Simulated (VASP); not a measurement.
Wanted: the native input for a VASP 6.6.1 run.

```yaml
Task: single point
Functional: PBE
Potentials_or_basis: VASP PAW PBE potentials, release 64 (Hf_pv, Au)
Cutoff: 520 eV
k_mesh: 15 × 15 × 1
Occupations: gaussian, width 0.1 eV
Spin: no spin polarisation
Dipole_correction: yes
Further_INCAR_settings: ALGO = Fast; EDIFF = 1e-07; NBANDS = 18
```

The structure of HfAu lies in POSCAR:

```
HfAu
1.0
    4.5546163377     -0.0000000022      0.0000000000
   -2.2773081670      3.9444134541      0.0000000000
    0.0000000000      0.0000000000     23.8000000000
Hf Au
1 1
Direct
    0.0000000000      0.0000000000      0.2941176471
    0.6666666667      0.3333333333      0.2941176471
```

The cell was built by a generator and needn't be a form met in nature.

The cell isn't the ideal one: species swapped into a sheet of the BeSi type.

The input as run:

INCAR

```
PREC = Accurate
ENCUT = 520
EDIFF = 1E-7
ISMEAR = 0
SIGMA = 0.1
LREAL = False
LASPH = True
NELM = 100
ALGO = Fast
ISIF = 2
LWAVE = False
LCHARG = True
LDIPOL = True
IDIPOL = 3
DIPOL = 0.5 0.5 0.294
GGA = PE
LELF = True
LVHAR = True
LVACPOTAV = True
NBANDS = 18
```

KPOINTS

```
Automatic mesh
0
Gamma
  15 15 1
```

Potentials or basis: VASP PAW PBE potentials, release 64 (Hf_pv, Au).

Run with:

```bash
$ cat potpaw_PBE.64/Hf_pv/POTCAR potpaw_PBE.64/Au/POTCAR > POTCAR
$ mpirun -np 1 vasp_std > vasp.out
```

It gave:

The band gap on the k mesh is none (metal or under the smearing width), the work function of the upper face is 3.97 eV and the work function of the lower face is 3.97 eV.

Wall time 6.4 min on 1 thread of Intel(R) Xeon(R) 6975P-C (Granite Rapids) (shared host), peak memory 0.66 GiB.
